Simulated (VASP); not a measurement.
Calculation: revPBE GGA, VASP's PBE PAW potentials (set 64) (plane waves; VASP).

VASP input:

**INCAR**
```
SYSTEM = MgSe
PREC = Accurate; ENCUT = 520; LREAL = .FALSE.
LASPH = .TRUE.
EDIFF = 1E-7; NELM = 100; ALGO = Normal
LMAXMIX = 4
ISMEAR = 0; SIGMA = 0.05
GGA = RE
ISIF = 2
LWAVE = .FALSE.; LCHARG = .FALSE.
```

KPOINTS:
```
Automatic mesh
0
Gamma
8 8 8
0 0 0
```

POSCAR:
```
MgSe
1
    0.0000000000     2.7160104928     2.7160104928
    2.7160104928     0.0000000000     2.7160104928
    2.7160104928     2.7160104928     0.0000000000
Mg Se
1 1
Direct
  0.0000000000   0.0000000000   0.0000000000
  0.5000000000   0.5000000000   0.5000000000
```

POTCAR, in this order: Mg Se (PBE.64 set). Program: vasp_std.

Output of the run:

File OSZICAR:
```
       N       E                     dE             d eps       ncg     rms          rms(c)
DAV:   1     0.225949830748E+02    0.22595E+02   -0.33432E+03   472   0.784E+02
DAV:   2    -0.645330671974E+01   -0.29048E+02   -0.27546E+02   632   0.997E+01
DAV:   3    -0.726557735344E+01   -0.81227E+00   -0.81227E+00   536   0.231E+01
DAV:   4    -0.726816519858E+01   -0.25878E-02   -0.25878E-02   784   0.147E+00
DAV:   5    -0.726816627878E+01   -0.10802E-05   -0.10802E-05   560   0.232E-02    0.312E+00
DAV:   6    -0.702874129346E+01    0.23942E+00   -0.49051E-01   504   0.337E+00    0.204E+00
DAV:   7    -0.699002429436E+01    0.38717E-01   -0.23178E-01   584   0.251E+00    0.983E-01
DAV:   8    -0.699098132018E+01   -0.95703E-03   -0.10010E-02   536   0.770E-01    0.204E-01
DAV:   9    -0.699097260241E+01    0.87178E-05   -0.10268E-04   656   0.833E-02    0.127E-01
DAV:  10    -0.699101434941E+01   -0.41747E-04   -0.17242E-04   584   0.840E-02    0.348E-02
DAV:  11    -0.699100734639E+01    0.70030E-05   -0.29636E-05   520   0.269E-02    0.140E-02
DAV:  12    -0.699100750073E+01   -0.15434E-06   -0.48133E-06   608   0.122E-02    0.265E-03
DAV:  13    -0.699100742879E+01    0.71941E-07   -0.76486E-08   448   0.212E-03
   1 F= -.69910074E+01 E0= -.69910074E+01  d E =-.157098E-15
```

File OUTCAR:
```
------------------------ aborting loop because EDIFF is reached ----------------------------------------
  FORCE on cell =-STRESS in cart. coord.  units (eV):
  Direction    XX          YY          ZZ          XY          YZ          ZX
  --------------------------------------------------------------------------------------
  Total        1.0265506      1.0265506      1.0265506      0.0000000     -0.0000000      0.0000000
  in kB       41.0456001     41.0456001     41.0456001      0.0000000     -0.0000000      0.0000000
  external PRESSURE =      41.0456001 kB  Pullay stress =       0.0000000 kB
  volume of cell :       40.07
      direct lattice vectors                 reciprocal lattice vectors
     0.000000000  2.716010493  2.716010493    -0.184093545  0.184093545  0.184093545
     2.716010493  0.000000000  2.716010493     0.184093545 -0.184093545  0.184093545
     2.716010493  2.716010493  0.000000000     0.184093545  0.184093545 -0.184093545
 POSITION                                       TOTAL-FORCE (eV/Angst)
 -----------------------------------------------------------------------------------
      0.00000      0.00000      0.00000        -0.000000     -0.000000     -0.000000
      2.71601      2.71601      2.71601         0.000000      0.000000      0.000000
 -----------------------------------------------------------------------------------
    total drift:                               -0.000000     -0.000000      0.000000
  FREE ENERGIE OF THE ION-ELECTRON SYSTEM (eV)
  ---------------------------------------------------
  free  energy   TOTEN  =        -6.9910074288 eV

  energy  without entropy=       -6.9910074288  energy(sigma->0) =       -6.99100743
```
(Selected blocks of OUTCAR.)

### OUTCAR
```
 val. band max:        3.3929941521   @ k =   0.0000   0.0000   0.0000

 cond. band min:       5.3195668400   @ k =   0.5000   0.5000   0.0000


 Fermi energy:         3.6560618620

 k-point     1 :       0.0000    0.0000    0.0000
  band No.  band energies     occupation
      1      -9.5866      2.00000
      2       3.3930      2.00000
      3       3.3930      2.00000
      4       3.3930      2.00000
      5       6.1783      0.00000
      6      10.8242      0.00000
      7      10.8242      0.00000
      8      10.8242      0.00000

 k-point     2 :       0.1250    0.0000    0.0000
  band No.  band energies     occupation
      1      -9.4514      2.00000
      2       2.1867      2.00000
      3       3.2895      2.00000
      4       3.2895      2.00000
      5       7.1195      0.00000
      6      10.5276      0.00000
      7      11.0585      0.00000
      8      11.0585      0.00000

 k-point     3 :       0.2500    0.0000    0.0000
  band No.  band energies     occupation
      1      -9.0883      2.00000
      2       0.3756      2.00000
      3       3.0658      2.00000
      4       3.0658      2.00000
      5       7.6275      0.00000
      6      10.5262      0.00000
      7      10.5262      0.00000
      8      11.2837      0.00000

 k-point     4 :       0.3750    0.0000    0.0000
  band No.  band energies     occupation
      1      -8.6529      2.00000
      2      -1.0369      2.00000
      3       2.8706      2.00000
      4       2.8706      2.00000
      5       7.4111      0.00000
      6       9.8134      0.00000
      7       9.8134      0.00000
      8      12.3170      0.00000

 k-point     5 :       0.5000    0.0000    0.0000
  band No.  band energies     occupation
      1      -8.4412      2.00000
      2      -1.5873      2.00000
      3       2.7964      2.00000
      4       2.7964      2.00000
      5       7.2915      0.00000
      6       9.5586      0.00000
      7       9.5586      0.00000
...
```

The compound is MgSe in the rock salt structure. This cell is one point of a volume scan, at 0.94 of the reference volume.
